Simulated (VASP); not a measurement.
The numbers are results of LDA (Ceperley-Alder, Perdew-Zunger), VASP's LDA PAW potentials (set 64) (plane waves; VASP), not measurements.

Input for VASP

### INCAR
```
SYSTEM=Ta2N
PREC=Accurate; ENCUT=400; LREAL=.FALSE.
LASPH=.TRUE.
EDIFF=1E-8; NELM=100; ALGO=Normal
LMAXMIX=6
ISMEAR=1; SIGMA=0.2
IBRION=8; NSW=1; ISIF=2
LWAVE=.FALSE.; LCHARG=.FALSE.
LEPSILON=.TRUE.
```

### KPOINTS
```
Automatic mesh
0
Gamma
13 13 1
0 0 0
```

**POSCAR**
```
Ta2N
16.3510660
  0.1788285241   0.0000000000   0.0000000000
 -0.0894142315   0.1548700861   0.0000000000
  0.0000000000   0.0000000000   1.0000000000
N Ta
1 2
Cart
  0.0000000000   0.0000000000   0.5000000000
 -0.0000000690   0.1032467757   0.5718930000
  0.0894143616   0.0516233104   0.4281070000
```

POTCAR, in this order: N Ta_pv (LDA.64 set). Program: vasp_std.

The resulting files:

OSZICAR:
```
...
 Linear response progress:
  Degree of freedom:   1/  4
       N       E                     dE             d eps       ncg     rms          rms(c)
RMM:   1    -0.225218845493E+00   -0.22522E+00    0.26037E-01  3298   0.328E+00
RMM:   2    -0.225619548353E+00   -0.40070E-03   -0.26394E-02  2757   0.777E-01    0.381E-01
RMM:   3    -0.226763315161E+00   -0.11438E-02   -0.36938E-03  3007   0.297E-01    0.212E-01
RMM:   4    -0.228355614021E+00   -0.15923E-02   -0.10148E-03  2752   0.175E-01    0.270E-02
RMM:   5    -0.228333672460E+00    0.21942E-04   -0.12731E-04  3009   0.493E-02    0.980E-03
RMM:   6    -0.228261891096E+00    0.71781E-04   -0.15348E-05  3238   0.184E-02    0.638E-03
RMM:   7    -0.228257490609E+00    0.44005E-05   -0.22931E-06  3073   0.548E-03    0.376E-03
RMM:   8    -0.228252724487E+00    0.47661E-05   -0.81600E-07  3042   0.252E-03    0.435E-04
RMM:   9    -0.228252947054E+00   -0.22257E-06   -0.83717E-07  3107   0.100E-03    0.566E-04
RMM:  10    -0.228254927644E+00   -0.19806E-05    0.23654E-09  3475   0.513E-04    0.100E-04
RMM:  11    -0.228253744435E+00    0.11832E-05   -0.14003E-07  3029   0.302E-04    0.480E-05
RMM:  12    -0.228254156059E+00   -0.41162E-06   -0.92529E-09  3370   0.145E-04    0.110E-05
RMM:  13    -0.228254109166E+00    0.46894E-07   -0.44405E-09  3484   0.106E-04    0.812E-06
RMM:  14    -0.228254185029E+00   -0.75863E-07   -0.21284E-08  3534   0.953E-05    0.259E-06
RMM:  15    -0.228254207750E+00   -0.22722E-07   -0.26397E-08  3670   0.914E-05    0.315E-06
RMM:  16    -0.228254196672E+00    0.11078E-07   -0.27250E-08  3664   0.897E-05    0.156E-06
RMM:  17    -0.228254189084E+00    0.75882E-08   -0.37822E-08  3699   0.894E-05    0.818E-07
 Linear response progress:
  Degree of freedom:   2/  4
       N       E                     dE             d eps       ncg     rms          rms(c)
RMM:   1    -0.261558366319E+00   -0.26156E+00    0.28965E-01  1477   0.338E+00
RMM:   2    -0.261193001365E+00    0.36536E-03   -0.24419E-02  1187   0.823E-01    0.699E-01
RMM:   3    -0.262329719583E+00   -0.11367E-02   -0.44104E-03  1196   0.325E-01    0.432E-01
RMM:   4    -0.269228843354E+00   -0.68991E-02   -0.14244E-02  1393   0.411E-01    0.331E-01
RMM:   5    -0.263761290084E+00    0.54676E-02   -0.78230E-03  1357   0.321E-01    0.256E-02
RMM:   6    -0.263585597341E+00    0.17569E-03   -0.59492E-04  1314   0.752E-02    0.133E-02
RMM:   7    -0.263529982656E+00    0.55615E-04   -0.20562E-05  1195   0.221E-02    0.308E-03
RMM:   8    -0.263515350678E+00    0.14632E-04   -0.10259E-05  1262   0.806E-03    0.116E-03
RMM:   9    -0.263517528227E+00   -0.21775E-05   -0.12095E-05  1307   0.305E-03    0.641E-04
RMM:  10    -0.263519769022E+00   -0.22408E-05    0.31011E-06  1309   0.136E-03    0.213E-04
RMM:  11    -0.263520643220E+00   -0.87420E-06   -0.12452E-06  1429   0.584E-04    0.108E-04
RMM:  12    -0.263520169914E+00    0.47331E-06    0.74378E-07  1277   0.229E-04    0.288E-05
RMM:  13    -0.263520201666E+00   -0.31752E-07   -0.49261E-07  1396   0.139E-04    0.166E-05
RMM:  14    -0.263520252338E+00   -0.50671E-07    0.27098E-07  1339   0.960E-05    0.969E-06
RMM:  15    -0.263520260647E+00   -0.83093E-08   -0.82784E-08  1422   0.845E-05    0.207E-06
 Linear response progress:
  Degree of freedom:   3/  4
       N       E                     dE             d eps       ncg     rms          rms(c)
RMM:   1    -0.125310224344E+00   -0.12531E+00    0.12515E+01  2932   0.276E+01
RMM:   2    -0.154763199968E+00   -0.29453E-01   -0.46923E-02  4502   0.179E+00    0.270E-01
RMM:   3    -0.154232300896E+00    0.53090E-03   -0.86033E-03  4752   0.485E-01    0.155E-01
RMM:   4    -0.153496685051E+00    0.73562E-03   -0.12484E-03  5636   0.210E-01    0.449E-02
RMM:   5    -0.153389141773E+00    0.10754E-03   -0.29674E-04  5957   0.606E-02    0.166E-02
RMM:   6    -0.153388581746E+00    0.56003E-06   -0.20480E-04  5797   0.365E-02    0.150E-02
RMM:   7    -0.153380011773E+00    0.85700E-05   -0.90093E-05  5438   0.234E-02    0.261E-03
RMM:   8    -0.153382438241E+00   -0.24265E-05   -0.45027E-05  6294   0.902E-03    0.153E-03
RMM:   9    -0.153382824992E+00   -0.38675E-06   -0.33681E-05  5850   0.354E-03    0.649E-04
RMM:  10    -0.153383166341E+00   -0.34135E-06   -0.23508E-05  6186   0.192E-03    0.199E-04
RMM:  11    -0.153383870266E+00   -0.70393E-06   -0.16092E-05  6229   0.119E-03    0.646E-05
RMM:  12    -0.153384111220E+00   -0.24095E-06   -0.12609E-05  6972   0.829E-04    0.441E-05
RMM:  13    -0.153384184938E+00   -0.73718E-07   -0.86672E-06  7387   0.611E-04    0.422E-05
RMM:  14    -0.153384223785E+00   -0.38847E-07   -0.71564E-06  7447   0.496E-04    0.447E-05
RMM:  15    -0.153384252399E+00   -0.28614E-07   -0.51336E-06  7603   0.415E-04    0.522E-05
RMM:  16    -0.153384208568E+00    0.43831E-07   -0.40537E-06  7505   0.362E-04    0.521E-05
RMM:  17    -0.153384192067E+00    0.16501E-07   -0.30264E-06  7736   0.321E-04    0.582E-05
RMM:  18    -0.153384150465E+00    0.41602E-07   -0.24862E-06  7679   0.290E-04    0.671E-05
RMM:  19    -0.153384111828E+00    0.38637E-07   -0.19739E-06  7661   0.270E-04    0.814E-05
RMM:  20    -0.153384072441E+00    0.39387E-07   -0.17006E-06  7875   0.249E-04    0.891E-05
RMM:  21    -0.153384032600E+00    0.39840E-07   -0.14266E-06  7703   0.238E-04    0.103E-04
RMM:  22    -0.153384001695E+00    0.30906E-07   -0.12140E-06  7880   0.225E-04    0.111E-04
RMM:  23    -0.153383987390E+00    0.14304E-07   -0.10245E-06  7946   0.215E-04    0.117E-04
RMM:  24    -0.153383974143E+00    0.13247E-07   -0.91630E-07  7967   0.209E-04    0.121E-04
 Linear response progress:
  Degree of freedom:   4/  4
       N       E                     dE             d eps       ncg     rms          rms(c)
RMM:   1    -0.235655685864E+00   -0.23566E+00    0.11755E+01   724   0.278E+01
RMM:   2    -0.271395338983E+00   -0.35740E-01   -0.56641E-02  1126   0.196E+00    0.591E-01
RMM:   3    -0.272004919705E+00   -0.60958E-03   -0.68725E-03  1186   0.398E-01    0.356E-01
RMM:   4    -0.273672992063E+00   -0.16681E-02   -0.52920E-03  1294   0.300E-01    0.181E-01
RMM:   5    -0.272171384073E+00    0.15016E-02   -0.21194E-03  1267   0.187E-01    0.409E-02
RMM:   6    -0.271825561536E+00    0.34582E-03   -0.31271E-04  1244   0.867E-02    0.140E-02
RMM:   7    -0.271869727880E+00   -0.44166E-04   -0.39735E-05  1242   0.311E-02    0.646E-03
RMM:   8    -0.271865383908E+00    0.43440E-05   -0.13275E-05  1302   0.150E-02    0.254E-03
RMM:   9    -0.271867578748E+00   -0.21948E-05   -0.38673E-06  1367   0.641E-03    0.145E-03
RMM:  10    -0.271869160988E+00   -0.15822E-05    0.30682E-07  1346   0.303E-03    0.692E-04
RMM:  11    -0.271871083498E+00   -0.19225E-05   -0.67499E-08  1302   0.214E-03    0.459E-04
RMM:  12    -0.271869164094E+00    0.19194E-05    0.29789E-07  1236   0.138E-03    0.169E-04
RMM:  13    -0.271869471034E+00   -0.30694E-06   -0.10201E-07  1237   0.904E-04    0.219E-04
RMM:  14    -0.271868780491E+00    0.69054E-06    0.16631E-07  1274   0.607E-04    0.583E-05
RMM:  15    -0.271868768209E+00    0.12282E-07    0.18998E-07  1348   0.435E-04    0.581E-05
RMM:  16    -0.271868698140E+00    0.70068E-07    0.14632E-07  1307   0.329E-04    0.249E-05
RMM:  17    -0.271868842756E+00   -0.14462E-06    0.16345E-07  1364   0.276E-04    0.247E-05
RMM:  18    -0.271868831263E+00    0.11493E-07    0.13723E-07  1374   0.230E-04    0.908E-06
RMM:  19    -0.271868831677E+00   -0.41420E-09    0.13053E-07  1550   0.190E-04    0.576E-06
RMM:  20    -0.271868833106E+00   -0.14291E-08    0.13757E-07  1547   0.173E-04    0.615E-06
RMM:  21    -0.271868835006E+00   -0.18999E-08    0.96287E-08  1557   0.165E-04    0.640E-06
 Linear response finished
```

OUTCAR:
```
------------------------ aborting loop because EDIFF is reached ----------------------------------------

 HEAD OF MICROSCOPIC STATIC DIELECTRIC TENSOR (INDEPENDENT PARTICLE, excluding Hartree and local field effects)
 ------------------------------------------------------
          37.150944     0.000007     0.000000
           0.000007    37.150964     0.000000
          -0.000000     0.000000    11.143904
 ------------------------------------------------------

 MACROSCOPIC STATIC DIELECTRIC TENSOR (including local field effects in DFT)
 ------------------------------------------------------
          36.755232     0.000007     0.000000
           0.000007    36.755252     0.000000
          -0.000000     0.000000     1.535546
 ------------------------------------------------------

 PIEZOELECTRIC TENSOR (including local field effects)  for field in x, y, z        (e  Angst)
          XX          YY          ZZ          XY          YZ          ZX
  --------------------------------------------------------------------------------
  x     0.00000     0.00000     0.00000     0.00000     0.00000     0.00000
  y     0.00000     0.00000     0.00000     0.00000     0.00000     0.00000
  z     0.00000     0.00000     0.00000     0.00000     0.00000     0.00000

 PIEZOELECTRIC TENSOR (including local field effects)  for field in x, y, z        (C/m^2)
          XX          YY          ZZ          XY          YZ          ZX
  --------------------------------------------------------------------------------
  x     0.00000     0.00000     0.00000     0.00000     0.00000     0.00000
  y     0.00000     0.00000     0.00000     0.00000     0.00000     0.00000
  z     0.00000     0.00000     0.00000     0.00000     0.00000     0.00000

 BORN EFFECTIVE CHARGES (including local field effects) (in |e|, cummulative output)
 ---------------------------------------------------------------------------------
 ion    1
    1     0.01980     0.00000    -0.00000
    2     0.00000     0.01980     0.00000
    3     0.00000    -0.00000     0.03211
 ion    2
    1    -0.00990    -0.00000    -0.00000
    2    -0.00000    -0.00990    -0.00000
    3    -0.00000    -0.00000    -0.01606
 ion    3
    1    -0.00990    -0.00000    -0.00000
    2    -0.00000    -0.00990    -0.00000
    3     0.00000    -0.00000    -0.01606

   1 f  =   20.464630 THz   128.583060 2PiTHz  682.626566 cm-1    84.634869 meV
             X         Y         Z           dx          dy          dz
      0.000000  0.000000  8.175533     0.000000    0.000000    0.981175
     -0.000001  1.688195  9.351060    -0.000000   -0.000000   -0.136556
      1.462020  0.844096  7.000006    -0.000000   -0.000000   -0.136556

   2 f  =   18.868648 THz   118.555210 2PiTHz  629.390342 cm-1    78.034422 meV
             X         Y         Z           dx          dy          dz
      0.000000  0.000000  8.175533     0.307032    0.931859   -0.000000
     -0.000001  1.688195  9.351060    -0.042776   -0.129827    0.000000
      1.462020  0.844096  7.000006    -0.042776   -0.129827    0.000000

   3 f  =   18.868641 THz   118.555171 2PiTHz  629.390133 cm-1    78.034396 meV
             X         Y         Z           dx          dy          dz
      0.000000  0.000000  8.175533    -0.931859    0.307032   -0.000000
     -0.000001  1.688195  9.351060     0.129827   -0.042776   -0.000000
      1.462020  0.844096  7.000006     0.129827   -0.042776   -0.000000

   4 f  =    4.859336 THz    30.532108 2PiTHz  162.089999 cm-1    20.096589 meV
             X         Y         Z           dx          dy          dz
      0.000000  0.000000  8.175533    -0.000000   -0.000000   -0.000000
     -0.000001  1.688195  9.351060     0.000000    0.000000   -0.707107
      1.462020  0.844096  7.000006    -0.000000   -0.000000    0.707107

   5 f  =    3.699842 THz    23.246791 2PiTHz  123.413433 cm-1    15.301309 meV
             X         Y         Z           dx          dy          dz
      0.000000  0.000000  8.175533    -0.000000   -0.000000   -0.000000
     -0.000001  1.688195  9.351060     0.221278    0.671592    0.000000
      1.462020  0.844096  7.000006    -0.221278   -0.671592    0.000000

   6 f  =    3.699840 THz    23.246783 2PiTHz  123.413392 cm-1    15.301304 meV
             X         Y         Z           dx          dy          dz
      0.000000  0.000000  8.175533     0.000000    0.000000   -0.000000
     -0.000001  1.688195  9.351060     0.671592   -0.221278   -0.000000
      1.462020  0.844096  7.000006    -0.671592    0.221278   -0.000000

   7 f/i=    0.002606 THz     0.016375 2PiTHz    0.086933 cm-1     0.010778 meV
             X         Y         Z           dx          dy          dz
      0.000000  0.000000  8.175533     0.000000   -0.000000    0.193120
     -0.000001  1.688195  9.351060     0.000000   -0.000000    0.693796
      1.462020  0.844096  7.000006     0.000000   -0.000000    0.693796

   8 f/i=    0.006116 THz     0.038425 2PiTHz    0.203992 cm-1     0.025292 meV
             X         Y         Z           dx          dy          dz
      0.000000  0.000000  8.175533    -0.183670    0.060292    0.000000
     -0.000001  1.688195  9.351060    -0.659163    0.216378    0.000000
      1.462020  0.844096  7.000006    -0.659163    0.216378    0.000000

   9 f/i=    0.006116 THz     0.038425 2PiTHz    0.203992 cm-1     0.025292 meV
             X         Y         Z           dx          dy          dz
      0.000000  0.000000  8.175533     0.060292    0.183670    0.000000
     -0.000001  1.688195  9.351060     0.216378    0.659163    0.000000
      1.462020  0.844096  7.000006     0.216378    0.659163    0.000000

 MACROSCOPIC STATIC DIELECTRIC TENSOR IONIC CONTRIBUTION
 ------------------------------------------------------
           0.000030     0.000000     0.000000
           0.000000     0.000030     0.000000
           0.000000     0.000000     0.000067
 ------------------------------------------------------

 ELASTIC MODULI CONTR FROM IONIC RELAXATION (kBar)
 Direction    XX          YY          ZZ          XY          YZ          ZX
 --------------------------------------------------------------------------------
 XX       -1300.7750  -1227.0769   -838.4313     -0.0003     84.5709      0.0001
...
```
(Selected blocks of OUTCAR.)

**OUTCAR**
```
 val. band max:       -1.0038333376   @ k =   0.3077   0.1538   0.0000

 cond. band min:      -0.9315713985   @ k =   0.1538  -0.0000   0.0000


 Fermi energy:        -0.9757809246

 k-point     1 :       0.0000    0.0000    0.0000
  band No.  band energies     occupation
      1     -36.5817      2.00000
      2     -35.6132      2.00000
      3     -35.2760      2.00000
      4     -35.2760      2.00000
      5     -35.1912      2.00000
      6     -35.1912      2.00000
      7     -18.8176      2.00000
      8     -10.5226      2.00000
      9      -8.0440      2.00000
     10      -8.0440      2.00000
     11      -3.8935      2.00000
     12      -2.2590      2.00000
     13      -2.1071      2.00000
     14      -1.6152      2.00006
     15      -1.6152      2.00006
     16       0.3638     -0.00000
     17       0.7159     -0.00000

 k-point     2 :       0.0769   -0.0000    0.0000
  band No.  band energies     occupation
      1     -36.5648      2.00000
      2     -35.6198      2.00000
      3     -35.3408      2.00000
      4     -35.2989      2.00000
      5     -35.2501      2.00000
      6     -35.1978      2.00000
      7     -18.7520      2.00000
      8     -10.3365      2.00000
      9      -8.2672      2.00000
     10      -8.0213      2.00000
     11      -3.7107      2.00000
     12      -2.3360      2.00000
     13      -2.0910      2.00000
     14      -2.0294      2.00000
     15      -1.4344      2.00554
     16       0.0618     -0.00000
     17       0.5479     -0.00000

 k-point     3 :       0.1538   -0.0000    0.0000
  band No.  band energies     occupation
      1     -36.5198      2.00000
      2     -35.6677      2.00000
      3     -35.4882      2.00000
      4     -35.4064      2.00000
      5     -35.3569      2.00000
      6     -35.2209      2.00000
      7     -18.5874      2.00000
      8      -9.8596      2.00000
      9      -8.7376      2.00000
     10      -7.9740      2.00000
     11      -3.5089      2.00000
...
```

At this cut-off the stress carries a Pulay error, which pulls relaxed volumes low. The cell holds a wide vacuum, so values per volume refer to the whole cell. The sheet is a metal, with an odd number of electrons (27) per cell, so the band edges printed above don't mark a gap. The static dielectric tensor and Born charges leave out the response of the free carriers and have no physical meaning here. Unless said otherwise, spin-orbit coupling is left out, though it shifts the bands of the heavy elements here.

The cell is a hypothetical sheet with vacuum, built from a generated structure and not relaxed: forces of 1.37 eV/Å remain on the Ta atoms along z, so the frequencies aren't those of an equilibrium structure.
